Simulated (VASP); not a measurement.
# Mg13Zn3O16 (P1) in VASP: single point with PBEsol

Aim: the single point of Mg13Zn3O16 with PBEsol.

Everything below comes from runs of VASP 6.6.1. Logs are shortened: lines on timing, memory, paths and dates and some standing lists are left out, and cuts for length are marked.

### 1 The cell of the first run

The typed cell holds 64 atoms: a = 8.449 Å, b = 8.449 Å, c = 8.449 Å, α = 90.00°, β = 90.00°, γ = 90.00°.

### 2 Single point, PBEsol

The input, INCAR:

```
SYSTEM = Mg13Zn3O16
  PREC = Accurate
  ENCUT = 520
  EDIFF = 1E-7
  ISMEAR = -1
  SIGMA = 0.05
  LREAL = Auto
  LASPH = .True.
  NELM = 100
  ALGO = Normal
  ISIF = 2
  LWAVE = .False.
  LCHARG = .False.
  GGA = PS
  NBANDS = 196
  ISYM = 0
```

The input, KPOINTS:

```
Automatic mesh
0
Gamma
  1 1 1
  0.25 0.25 0.25
```

The input, POSCAR:

```
Mg13Zn3O16
1.0
    8.4485284268      0.0000000000      0.0000000000
    0.0000000000      8.4485284268      0.0000000000
    0.0000000000      0.0000000000      8.4485284268
O Zn Mg
32 6 26
Direct
    0.2520300000      0.0003330000      0.9999160000
    0.2498190000      0.0003680000      0.4992580000
    0.2500530000      0.5001800000      0.9998320000
    0.2498740000      0.4999850000      0.4993590000
    0.7471130000      0.9984220000      0.0015150000
    0.7490830000      0.0002480000      0.4964020000
    0.7495400000      0.5029690000      0.9999050000
    0.7493890000      0.5001130000      0.4993050000
    0.9993460000      0.2522360000      0.9994410000
    0.9993210000      0.2500090000      0.4998870000
    0.9969630000      0.7477400000      0.9991470000
    0.9993090000      0.7502770000      0.4997480000
    0.4999520000      0.2502280000      0.9974360000
    0.4999160000      0.2501230000      0.5027020000
    0.5026690000      0.7505640000      0.9993430000
    0.4998900000      0.7503870000      0.4998860000
    0.9999280000      0.0003930000      0.2516540000
    0.0019970000      0.0001380000      0.7477050000
    0.9999910000      0.5001330000      0.2490430000
    0.9998390000      0.4998860000      0.7501390000
    0.4993030000      0.9979020000      0.2490010000
    0.4964440000      0.0001790000      0.7499700000
    0.4995450000      0.5028100000      0.2492440000
    0.4993130000      0.5000250000      0.7503080000
    0.2471880000      0.2501890000      0.2520680000
    0.2491390000      0.2499270000      0.7469020000
    0.2494900000      0.7504610000      0.2521120000
    0.2492780000      0.7500570000      0.7469690000
    0.7523760000      0.2504410000      0.2521850000
    0.7497020000      0.2522990000      0.7471300000
    0.7500280000      0.7505410000      0.2494140000
    0.7496540000      0.7476830000      0.7492630000
    0.9993900000      0.9998590000      0.9998300000
    0.2496420000      0.2503520000      0.9991840000
    0.2502820000      0.7500430000      0.9995730000
    0.7496300000      0.2508760000      0.9995530000
    0.7490390000      0.9998980000      0.7489380000
    0.4995930000      0.2501380000      0.2503790000
    0.9994490000      0.0002820000      0.4996570000
    0.9998460000      0.5000750000      0.9995720000
    0.9996300000      0.4999960000      0.4996170000
    0.4997520000      0.0010260000      0.9996150000
    0.4994940000      0.0003490000      0.4995450000
    0.4996690000      0.4997520000      0.9999400000
    0.4996340000      0.5000600000      0.4995900000
    0.2495770000      0.2499940000      0.4995730000
    0.2495730000      0.7503660000      0.4995180000
    0.7495640000      0.2500030000      0.4996000000
    0.7498310000      0.7509060000      0.9992510000
    0.7496330000      0.7504210000      0.4994450000
    0.2496180000      0.0006150000      0.2486910000
    0.2491890000      0.0001990000      0.7504170000
    0.2498720000      0.4998790000      0.2491830000
    0.2495240000      0.5000070000      0.7499690000
    0.7496010000      0.0009100000      0.2487580000
    0.7495760000      0.4999490000      0.2492330000
    0.7496230000      0.4999780000      0.7498960000
    0.9997250000      0.2499370000      0.2487690000
    0.9991580000      0.2493510000      0.7504630000
    0.9998800000      0.7504660000      0.2489640000
    0.9996060000      0.7506000000      0.7501290000
    0.4997760000      0.2498600000      0.7501880000
    0.4996020000      0.7504820000      0.2492000000
    0.4995120000      0.7503940000      0.7499440000
```

Potentials or basis: VASP PAW PBE potentials, release 64 (O, Zn, Mg).

Command:

```bash
> cat potpaw_PBE.64/O/POTCAR potpaw_PBE.64/Zn/POTCAR potpaw_PBE.64/Mg/POTCAR > POTCAR
> mpirun -np 1 vasp_std > vasp.out
```

OUTCAR:

```text
SYSTEM = Mg13Zn3O16
   PREC = Accurate
   ENCUT = 520
   EDIFF = 1E-7
   ISMEAR = -1
   LREAL = Auto
   LASPH = .True.
   NELM = 100
   ISIF = 2
   GGA = PS
   ISYM = 0

 ion  position               nearest neighbor table
   1  0.252  0.000  1.000-  42 2.09  51 2.10  52 2.11  34 2.11  35 2.11  33 2.13
   2  0.250  0.000  0.499-  46 2.11  43 2.11  47 2.11  39 2.12  51 2.12  52 2.12
   3  0.250  0.500  1.000-  53 2.11  44 2.11  34 2.11  35 2.11  54 2.11  40 2.11
   4  0.250  0.500  0.499-  45 2.11  46 2.11  53 2.11  41 2.11  47 2.12  54 2.12
   5  0.747  0.998  0.002-  55 2.09  42 2.09  49 2.09  33 2.13  36 2.13  37 2.13
   6  0.749  0.000  0.496-  55 2.09  43 2.11  48 2.11  50 2.11  39 2.12  37 2.13
[... 67 lines left out ...]
                            34 2.98  40 2.98  35 2.99  58 2.99  45 2.99  46 2.99  63 2.99  60 2.99
  54  0.250  0.500  0.750-  20 2.11  24 2.11   3 2.11  28 2.11  26 2.11   4 2.12  34 2.98  40 2.98
                            35 2.98  44 2.99  41 2.99  64 2.99  62 2.99  46 2.99  45 2.99  61 2.99
  55  0.750  0.001  0.249-   5 2.09   6 2.09  29 2.11  21 2.11  17 2.12  31 2.12  33 2.98  42 2.98
                            58 2.98  36 2.98  38 2.98  49 2.98  48 2.99  63 2.99  60 2.99  39 2.99
  56  0.750  0.500  0.249-   7 2.11  29 2.11  23 2.11   8 2.11  19 2.12  31 2.12  36 2.98  44 2.98
                            38 2.99  40 2.99  58 2.99  45 2.99  48 2.99  41 2.99  63 2.99  50 2.99
  57  0.750  0.500  0.750-  30 2.09  32 2.09   7 2.11  20 2.11  24 2.11   8 2.12  36 2.98  40 2.99
                            62 2.99  44 2.99  59 2.99  48 2.99  49 2.99  41 2.99  45 2.99  64 2.99
  58  1.000  0.250  0.249-  29 2.09  25 2.09   9 2.11  17 2.11  19 2.11  10 2.12  33 2.98  55 2.98
                            51 2.98  36 2.98  40 2.98  34 2.98  53 2.99  56 2.99  39 2.99  46 2.99
  59  0.999  0.249  0.750-   9 2.10  18 2.11  30 2.11  26 2.11  20 2.12  10 2.12  36 2.98  33 2.98
                            52 2.98  34 2.98  37 2.98  40 2.99  39 2.99  57 2.99  48 2.99  54 2.99
  60  1.000  0.750  0.249-  27 2.11  11 2.11  31 2.11  17 2.11  19 2.11  12 2.12  33 2.98  49 2.99
                            40 2.99  35 2.99  51 2.99  47 2.99  39 2.99  53 2.99  55 2.99  50 2.99
  61  1.000  0.751  0.750-  11 2.10  18 2.11  28 2.11  32 2.11  12 2.12  20 2.12  49 2.98  33 2.98
                            52 2.98  37 2.99  40 2.99  35 2.99  39 2.99  54 2.99  47 2.99  57 2.99
  62  0.500  0.250  0.750-  13 2.09  14 2.09  22 2.11  30 2.11  24 2.11  26 2.12  42 2.98  34 2.98
                            36 2.98  37 2.98  44 2.98  57 2.99  43 2.99  52 2.99  48 2.99  54 2.99
  63  0.500  0.750  0.249-  21 2.09  23 2.09  15 2.11  27 2.11  31 2.12  16 2.12  35 2.98  44 2.99
                            51 2.99  42 2.99  49 2.99  43 2.99  50 2.99  53 2.99  47 2.99  55 2.99
  64  0.500  0.750  0.750-  15 2.11  22 2.11  16 2.11  32 2.11  28 2.11  24 2.12  35 2.98  37 2.98
                            49 2.98  52 2.99  42 2.99  43 2.99  47 2.99  54 2.99  57 2.99  50 2.99

IMPORTANT INFORMATION: All symmetrisations will be switched off!
NOSYMM: (Re-)initialisation of all symmetry stuff for point group C_1.

----------------------------------------------------------------------------------------

                                     Primitive cell

  volume of cell :     603.0360

  direct lattice vectors                    reciprocal lattice vectors
     8.448528427  0.000000000  0.000000000     0.118363808  0.000000000  0.000000000
     0.000000000  8.448528427  0.000000000     0.000000000  0.118363808  0.000000000
     0.000000000  0.000000000  8.448528427     0.000000000  0.000000000  0.118363808

  length of vectors
     8.448528427  8.448528427  8.448528427     0.118363808  0.118363808  0.118363808

  position of ions in fractional coordinates (direct lattice)
     0.252030000  0.000333000  0.999916000
     0.249819000  0.000368000  0.499258000
     0.250053000  0.500180000  0.999832000
     0.249874000  0.499985000  0.499359000
     0.747113000  0.998422000  0.001515000
     0.749083000  0.000248000  0.496402000
[... 56 lines left out ...]
     0.499602000  0.750482000  0.249200000
     0.499512000  0.750394000  0.749944000

  ion indices of the primitive-cell ions
   primitive index   ion index
                 1           1
                 2           2
                 3           3
                 4           4
                 5           5
                 6           6
[... 56 lines left out ...]
                63          63
                64          64

----------------------------------------------------------------------------------------

 KPOINTS: Automatic mesh

Automatic generation of k-mesh.
 Grid dimensions read from file:
 generate k-points for:    1    1    1

 Generating k-lattice:

  Cartesian coordinates                     Fractional coordinates (reciprocal lattice)
     0.118363808  0.000000000  0.000000000     1.000000000  0.000000000  0.000000000
     0.000000000  0.118363808  0.000000000     0.000000000  1.000000000  0.000000000
     0.000000000  0.000000000  0.118363808     0.000000000  0.000000000  1.000000000

  Length of vectors
     0.118363808  0.118363808  0.118363808

  Shift w.r.t. Gamma in fractional coordinates (k-lattice)
     0.250000000  0.250000000  0.250000000

 Subroutine IBZKPT returns following result:
 ===========================================

 Found      4 irreducible k-points:

 Following reciprocal coordinates:
            Coordinates               Weight
  0.250000  0.250000  0.250000      2.000000
 -0.250000  0.250000  0.250000      2.000000
 -0.250000 -0.250000  0.250000      2.000000
  0.250000 -0.250000  0.250000      2.000000
   k-points           NKPTS =      4   k-points in BZ     NKDIM =      4   number of bands    NBANDS=    196
   number of dos      NEDOS =    301   number of ions     NIONS =     64
   total plane-waves  NPLWV = 262144
   dimension x,y,z NGX =    64 NGY =   64 NGZ =   64
   dimension x,y,z NGXF=   128 NGYF=  128 NGZF=  128
   ions per type =              32   6  26
   NGX,Y,Z   is equivalent  to a cutoff of  12.59, 12.59, 12.59 a.u.
   NGXF,Y,Z  is equivalent  to a cutoff of  25.19, 25.19, 25.19 a.u.
 SYSTEM =  Mg13Zn3O16
   PREC   = accura    normal or accurate (medium, high low for compatibility)
   ISTART =      0    job   : 0-new  1-cont  2-samecut
   ICHARG =      2    charge: 1-file 2-atom 10-const
   ISPIN  =      1    spin polarized calculation?
   LNONCOLLINEAR =      F non collinear calculations
   LSORBIT =      F    spin-orbit coupling
   LASPH  =      T    aspherical Exc in radial PAW
   ENCUT  =  520.0 eV  38.22 Ry    6.18 a.u.  15.71 15.71 15.71*2*pi/ulx,y,z
   NELM   =    100;   NELMIN=  2; NELMDL= -5     # of ELM steps
   EDIFF  = 0.1E-06   stopping-criterion for ELM
   LREAL  =      T    real-space projection
   EDIFFG = 0.1E-05   stopping-criterion for IOM
   NSW    =      0    number of steps for IOM
   IBRION =     -1    ionic relax: 0-MD 1-quasi-New 2-CG
   NFREE  =      0    steps in history (QN), initial steepest desc. (CG)
   ISIF   =      2    stress and relaxation
   ISYM   =      0    0-nonsym 1-usesym 2-fastsym
   POTIM  = 0.5000    time-step for ionic-motion
   TEBEG  =    0.0;   TEEND  =   0.0 temperature during run
   PSTRESS=    0.0 pullay stress
   NELECT =     316.0000    total number of electrons
   NUPDOWN=      -1.0000    fix difference up-down
   EMIN   =  10.00;   EMAX   =-10.00  energy-range for DOS
   EFERMI =   0.00;   METHOD = LEGACY
   ISMEAR =    -1;   SIGMA  =   0.05  broadening in eV -4-tet -1-fermi 0-gaus
   EFERMI_NEDOS =   21; number of points for ismear=-14 and -15
   IALGO  =     38    algorithm
   IMIX   =      4    mixing-type and parameters
     AMIX     =   0.40;   BMIX     =  1.00
     AMIX_MAG =   1.60;   BMIX_MAG =  1.00
  volume/ion in A,a.u.               =       9.42        63.59
  Fermi-wavevector in a.u.,A,eV,Ry     =   1.319845  2.494145 23.701208  1.741990
  Thomas-Fermi vector in A             =   2.449713
   LORBIT       =      0    0 simple, 1 ext, 2 COOP (PROOUT), +10 PAW based schemes
   GGA     = PS    functional components
   LHFCALC =     F    Hartree Fock is set to
   AEXX    =    0.0000 exact exchange contribution
   IVDW    =     0    specifies the selected vdW correction
   LEPSILON=     F    determine dielectric tensor
   LRPA    =     F    only Hartree local field effects (RPA)
 non-spin polarized calculation
  energy-cutoff  :      520.00
  volume of cell :      603.04
 maximum number of plane-waves:     16257
 NGX is ok and might be reduce to    64
   NGX = 31   NGY = 31   NGZ = 31

 number of electron     316.0000051 magnetization

 Free energy of the ion-electron system (eV)
  ---------------------------------------------------
  ext. energy  EPLUGINS =         0.00000000
  ---------------------------------------------------
  free energy    TOTEN  =      -382.47803012 eV

  energy without entropy =     -382.47803012  energy(sigma->0) =     -382.47803012

 E-fermi :   4.5416     XC(G=0): -11.5499

 val. band max:        3.2614179890   @ k =  -0.2500   0.2500   0.2500
 cond. band min:       7.4971030229   @ k =  -0.2500   0.2500   0.2500
 fundamental gap:      4.2356850339
 Fermi energy:         4.5416481218

 k-point     1 :       0.2500    0.2500    0.2500
  band No.  band energies     occupation
      1     -14.3630      2.00000
      2     -13.9883      2.00000
      3     -13.9576      2.00000
      4     -13.9042      2.00000
      5     -13.6569      2.00000
      6     -13.6095      2.00000
[... 681 lines left out ...]
    169      10.8527      0.00000
    170      10.9169      0.00000
 [bands above 170 left out]

------------------------ aborting loop because EDIFF is reached ----------------------------------------

  FORCE on cell =-STRESS in cart. coord.  units (eV):
  Direction    XX          YY          ZZ          XY          YZ          ZX
  --------------------------------------------------------------------------------------
  -------------------------------------------------------------------------------------
  Total       -0.5877415     -0.8054628     -0.7763212     -0.1380971      0.1777941      0.1565949
  in kB       -1.5615423     -2.1399954     -2.0625705     -0.3669035      0.4723726      0.4160494
  external PRESSURE =      -1.9213694 kB  Pullay stress =       0.0000000 kB

 VOLUME and BASIS-vectors are now :
 -----------------------------------------------------------------------------
  energy-cutoff  :      520.00
  volume of cell :      603.04
      direct lattice vectors                 reciprocal lattice vectors
     8.448528427  0.000000000  0.000000000     0.118363808  0.000000000  0.000000000
     0.000000000  8.448528427  0.000000000     0.000000000  0.118363808  0.000000000
     0.000000000  0.000000000  8.448528427     0.000000000  0.000000000  0.118363808

 POSITION                                       TOTAL-FORCE (eV/Angst)
 -----------------------------------------------------------------------------------
      2.12928      0.00281      8.44782         0.047750     -0.005181     -0.006789
      2.11060      0.00311      4.21800        -0.000059      0.000945     -0.004172
      2.11258      4.22578      8.44711        -0.002231     -0.001607      0.000735
      2.11107      4.22414      4.21885         0.001525      0.000142      0.001062
      6.31201      8.43520      0.01280        -0.040379     -0.044261      0.057891
      6.32865      0.00210      4.19387         0.005025      0.008875     -0.038307
[... 56 lines left out ...]
      4.22090      6.34047      2.10537         0.002423     -0.001641      0.002528
      4.22014      6.33973      6.33592        -0.001265     -0.001887      0.000660
 -----------------------------------------------------------------------------------
    total drift:                                0.009265     -0.007090      0.012476

  FREE ENERGIE OF THE ION-ELECTRON SYSTEM (eV)
  ---------------------------------------------------
  free  energy   TOTEN  =      -382.4780301235 eV

  energy  without entropy=     -382.4780301235  energy(sigma->0) =     -382.47803012
```

Wall time 16 min (1 thread of Intel Xeon Platinum 8488C (Sapphire Rapids), shared host); peak memory 0.74 GiB.

What came out:

* Free energy: -382.4780 eV
* Pressure: -0.2 GPa
* Largest force: 0.083 eV/Å
* Band gap on the k mesh: 4.24 eV

Forces on the atoms (eV/Å):
```
O    0.048 -0.005 -0.007
O    0.000  0.001 -0.004
O   -0.002 -0.002  0.001
O    0.002  0.000  0.001
O   -0.040 -0.044  0.058
O    0.005  0.009 -0.038
O   -0.013  0.041 -0.007
O   -0.004  0.001 -0.004
O   -0.007  0.048 -0.009
O    0.000  0.000  0.000
O   -0.035 -0.034  0.012
O   -0.002  0.000  0.002
O    0.005  0.006 -0.045
O   -0.007 -0.007  0.044
O    0.044 -0.009 -0.009
O    0.000 -0.001 -0.001
O   -0.005 -0.004  0.045
O    0.049 -0.001 -0.050
O   -0.001 -0.002 -0.005
O    0.002  0.001 -0.001
O    0.003 -0.044  0.005
O   -0.038  0.007  0.009
O   -0.008  0.042 -0.010
O   -0.002  0.001  0.000
O   -0.052 -0.003  0.050
O    0.009  0.010 -0.041
O   -0.009 -0.007  0.044
O    0.006  0.010 -0.041
O    0.033 -0.014  0.035
O    0.002  0.048 -0.050
O   -0.001  0.000 -0.001
O    0.007 -0.043  0.003
Zn   0.000 -0.003  0.002
Zn   0.000  0.003 -0.002
Zn   0.001 -0.001 -0.001
Zn   0.000  0.005  0.001
Zn  -0.002 -0.002 -0.005
Zn   0.000  0.000  0.004
Mg   0.001  0.000  0.000
Mg   0.001 -0.001  0.000
Mg   0.000  0.000  0.000
Mg   0.000 -0.003 -0.001
Mg   0.000  0.000 -0.001
Mg   0.002  0.002 -0.001
Mg   0.000  0.001  0.002
Mg   0.001  0.000  0.001
Mg   0.001 -0.001  0.001
Mg   0.002 -0.001  0.002
Mg  -0.001 -0.003  0.002
Mg   0.001 -0.003 -0.001
Mg   0.000 -0.001  0.005
Mg   0.003 -0.002 -0.002
Mg   0.000  0.002  0.003
Mg   0.001 -0.003 -0.001
Mg   0.001 -0.001  0.002
Mg   0.002  0.003  0.002
Mg   0.000  0.000  0.000
Mg   0.002  0.001  0.004
Mg   0.001  0.004 -0.003
Mg   0.000 -0.001  0.001
Mg  -0.001 -0.002 -0.003
Mg  -0.003  0.000 -0.001
Mg   0.002 -0.002  0.003
Mg  -0.001 -0.002  0.001
```

Caveat: the k points lie up to 0.74 Å⁻¹ apart; the PAW data sets were made with another functional, which shifts forces and pressure a little; a shifted mesh leaves out Γ, where band edges can lie.
